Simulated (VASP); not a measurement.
Level of theory: HSE06 screened hybrid, VASP's PBE PAW potentials (set 64) (plane waves; VASP 6.6.1).

VASP ran on this input.

**KPOINTS**
```
K-points
0
G
  5 5 5
0 0 0
```

File POSCAR:
```
TePb
1.0
  0.0000000000   3.2277190000   3.2277190000
  3.2277190000   0.0000000000   3.2277190000
  3.2277190000   3.2277190000   0.0000000000
Te Pb
1 1
direct
  0.0000000000   0.0000000000   0.0000000000
  0.5000000000   0.5000000000   0.5000000000
```

### INCAR
```
SYSTEM  =  TePb
PREC  =  Accurate; ENCUT  =  300; LREAL  =  F
LASPH  =  T; ISYM  =  3
EDIFF  =  1E-6; NELM  =  100; ALGO  =  Normal
LMAXMIX  =  4
ISMEAR  =  0; SIGMA  =  0.02
GGA  =  PE; LHFCALC  =  T; AEXX  =  0.25
HFSCREEN  =  0.2; PRECFOCK  =  Fast
ISIF  =  2
LWAVE  =  F; LCHARG  =  F
```

POTCAR, in this order: Te Pb_d (PBE.64 set). Program: vasp_std.

The resulting files:

OUTCAR:
```
 ion  position               nearest neighbor table
   1  0.000  0.000  0.000-   2 3.23   2 3.23   2 3.23   2 3.23   2 3.23   2 3.23
   2  0.500  0.500  0.500-   1 3.23   1 3.23   1 3.23   1 3.23   1 3.23   1 3.23
  LATTYP: Found a face centered cubic cell.
 ALAT       =     6.4554380000
 Subroutine PRICEL returns:
 Original cell was already a primitive cell.
 Subroutine GETGRP returns: Found 48 space group operations
The static configuration has the point symmetry O_h .
The dynamic configuration has the point symmetry O_h .
 Subroutine INISYM returns: Found 48 space group operations
 Subroutine IBZKPT returns following result:
 Found     10 irreducible k-points:

 Following reciprocal coordinates:
            Coordinates               Weight
  0.000000  0.000000  0.000000      1.000000
  0.200000  0.000000  0.000000      8.000000
  0.400000  0.000000  0.000000      8.000000
  0.200000  0.200000  0.000000      6.000000
  0.400000  0.200000  0.000000     24.000000
 -0.400000  0.200000  0.000000     24.000000
 -0.200000  0.200000  0.000000     12.000000
  0.400000  0.400000  0.000000      6.000000
 -0.400000  0.400000  0.000000     12.000000
 -0.400000  0.400000  0.200000     24.000000
 Subroutine IBZKPT_HF returns following result:
   k-points           NKPTS =     10   k-points in BZ     NKDIM =    125   number of bands    NBANDS=     14
   number of dos      NEDOS =    301   number of ions     NIONS =      2
   total plane-waves  NPLWV =  21952
   dimension x,y,z NGX =    28 NGY =   28 NGZ =   28
   dimension x,y,z NGXF=    56 NGYF=   56 NGZF=   56
   ions per type =               1   1
   PREC   = accura    normal or accurate (medium, high low for compatibility)
   ISTART =      0    job   : 0-new  1-cont  2-samecut
   ICHARG =      2    charge: 1-file 2-atom 10-const
   ISPIN  =      1    spin polarized calculation?
   LNONCOLLINEAR =      F non collinear calculations
   LSORBIT =      F    spin-orbit coupling
   INIWAV =      1    electr: 0-lowe 1-rand  2-diag
   ENCUT  =  300.0 eV  22.05 Ry    4.70 a.u.   6.45  6.45  6.45*2*pi/ulx,y,z
   NELM   =    100;   NELMIN=  2; NELMDL= -5     # of ELM steps
   EDIFF  = 0.1E-05   stopping-criterion for ELM
   LREAL  =      F    real-space projection
   NLSPLINE    = F    spline interpolate recip. space projectors
   LMAXMIX     =    4 max onsite mixed and CHGCAR
   VOSKOWN=      0    Vosko Wilk Nusair interpolation
   EDIFFG = 0.1E-04   stopping-criterion for IOM
   NSW    =      0    number of steps for IOM
   NBLOCK =      1;   KBLOCK =      1    inner block; outer block
   IBRION =     -1    ionic relax: 0-MD 1-quasi-New 2-CG
   NFREE  =      0    steps in history (QN), initial steepest desc. (CG)
   ISIF   =      2    stress and relaxation
   ISYM   =      3    0-nonsym 1-usesym 2-fastsym
   TEIN   =    0.0    initial temperature
   TEBEG  =    0.0;   TEEND  =   0.0 temperature during run
   SMASS  =  -3.00    Nose mass-parameter (am)
   PSTRESS=    0.0 pullay stress
   NELECT =      20.0000    total number of electrons
   EFERMI =   0.00;   METHOD = LEGACY
   ISMEAR =     0;   SIGMA  =   0.02  broadening in eV -4-tet -1-fermi 0-gaus
   IALGO  =     38    algorithm
   LDIAG  =      T    sub-space diagonalisation (order eigenvalues)
   IMIX   =      1    mixing-type and parameters
     AMIX     =   0.40;   BMIX     =  1.00
     AMIX_MAG =   1.60;   BMIX_MAG =  1.00
     AMIN     =   0.10
   GGA     = PE    functional components
   VOSKOWN =     0    Vosko Wilk Nusair interpolation
   LHFCALC =     T    Hartree Fock is set to
   NKREDX  =     1    reduce k-point grid by
   AEXX    =    0.2500 exact exchange contribution
   HFSCREEN=    0.2000 screening length (either q_TF or 0.3 A-1)
   HFRCUT  =    0.0000 spherical cutoff for potential kernel
   AGGAX   =    0.7500 GGA exchange part
...
```

File OSZICAR:
```
       N       E                     dE             d eps       ncg     rms          rms(c)
DAV:   1    -0.356582448340E+04   -0.35658E+04   -0.72156E+03   280   0.929E+02
DAV:   2    -0.368643844716E+04   -0.12061E+03   -0.11948E+03   310   0.286E+02
DAV:   3    -0.369403771120E+04   -0.75993E+01   -0.75908E+01   358   0.811E+01
DAV:   4    -0.369418757877E+04   -0.14987E+00   -0.14985E+00   364   0.143E+01
DAV:   5    -0.904365545946E+01    0.36851E+04   -0.13260E+01   340   0.568E+01    0.161E+01
DAV:   6    -0.898941346799E+01    0.54242E-01   -0.85127E-01   344   0.810E+00    0.679E+00
DAV:   7    -0.900150719906E+01   -0.12094E-01   -0.21527E-01   364   0.224E+00    0.501E+00
DAV:   8    -0.900516616994E+01   -0.36590E-02   -0.14962E-02   366   0.711E-01    0.321E+00
DAV:   9    -0.900394209170E+01    0.12241E-02   -0.96001E-04   370   0.273E-01    0.189E+00
DAV:  10    -0.900354743544E+01    0.39466E-03   -0.68465E-04   322   0.148E-01    0.106E+00
DAV:  11    -0.900348937953E+01    0.58056E-04   -0.20435E-04   402   0.767E-02    0.571E-01
DAV:  12    -0.900347737530E+01    0.12004E-04   -0.35516E-05   398   0.427E-02    0.326E-01
DAV:  13    -0.900347812409E+01   -0.74880E-06   -0.13055E-05   392   0.281E-02    0.191E-01
DAV:  14    -0.900348025612E+01   -0.21320E-05   -0.50442E-06   340   0.181E-02    0.114E-01
DAV:  15    -0.900348308642E+01   -0.28303E-05   -0.18532E-06   296   0.122E-02    0.699E-02
DAV:  16    -0.900348443284E+01   -0.13464E-05   -0.71260E-07   212   0.770E-03    0.433E-02
DAV:  17    -0.900348514370E+01   -0.71086E-06   -0.34329E-07   164   0.527E-03
   1 F= -.90034851E+01 E0= -.90034851E+01  d E =-.166561E-12
```

OUTCAR:
```
------------------------ aborting loop because EDIFF is reached ----------------------------------------
  FORCE on cell =-STRESS in cart. coord.  units (eV):
  Direction    XX          YY          ZZ          XY          YZ          ZX
  --------------------------------------------------------------------------------------
  Total        0.3613363      0.3613363      0.3613363      0.0000000     -0.0000000      0.0000000
  in kB        8.6080559      8.6080559      8.6080559      0.0000000     -0.0000000      0.0000000
  external PRESSURE =       8.6080559 kB  Pullay stress =       0.0000000 kB
  volume of cell :       67.25
      direct lattice vectors                 reciprocal lattice vectors
     0.000000000  3.227719000  3.227719000    -0.154908157  0.154908157  0.154908157
     3.227719000  0.000000000  3.227719000     0.154908157 -0.154908157  0.154908157
     3.227719000  3.227719000  0.000000000     0.154908157  0.154908157 -0.154908157
  FREE ENERGIE OF THE ION-ELECTRON SYSTEM (eV)
  ---------------------------------------------------
  free  energy   TOTEN  =        -9.0034851437 eV

  energy  without entropy=       -9.0034851437  energy(sigma->0) =       -9.00348514

  exchange ACFDT corr.  =         0.00000000  see jH, gK, PRB 81, 115126
```
(Selected blocks of OUTCAR.)

At this cut-off the stress carries a Pulay error, which pulls relaxed volumes low.

The structure comes from a computed database's TePb entry; how it stands against other phases isn't given here. The cell was not relaxed at this level.
